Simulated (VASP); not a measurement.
```
CELL_PARAMETERS angstrom
      3.74306     0.00000     0.00000
     -1.87153     3.24158     0.00000
      0.00000     0.00000    16.48878
ATOMIC_POSITIONS crystal
  Ga 0.00000 0.00000 0.07360
  Ga 0.00000 0.00000 0.92640
  Ga 0.66667 0.33333 0.42641
  Ga 0.66667 0.33333 0.57359
  Se 0.66667 0.33333 0.85517
  Se 0.66667 0.33333 0.14483
  Se 0.33333 0.66667 0.64482
  Se 0.33333 0.66667 0.35518
```

Computed with PBEsol GGA, VASP's PBE PAW potentials (set 64) (plane waves; VASP). Numerical set-up: 400 eV cut-off, 12×12×3 Γ-centred mesh, Gaussian smearing of 0.010 eV, potentials Ga_d Se.

Without a dispersion term in the relaxation, distances and binding between the weakly bound layers, chains or molecules are unreliable, and so is what depends on them.

Problem. Estimate the energy per atom (σ→0), band gap (on the k-mesh) with the smallest direct gap where there is one.

Solution. 
* **band gap (on the k-mesh)**: 1.11 eV
* **smallest direct gap (on the k-mesh)**: 1.11 eV
* **energy per atom (σ→0)**: -4.156 eV/atom

The structure comes from a computed database's GaSe entry (P-6m2); how it stands against other phases isn't given here. It was relaxed first.
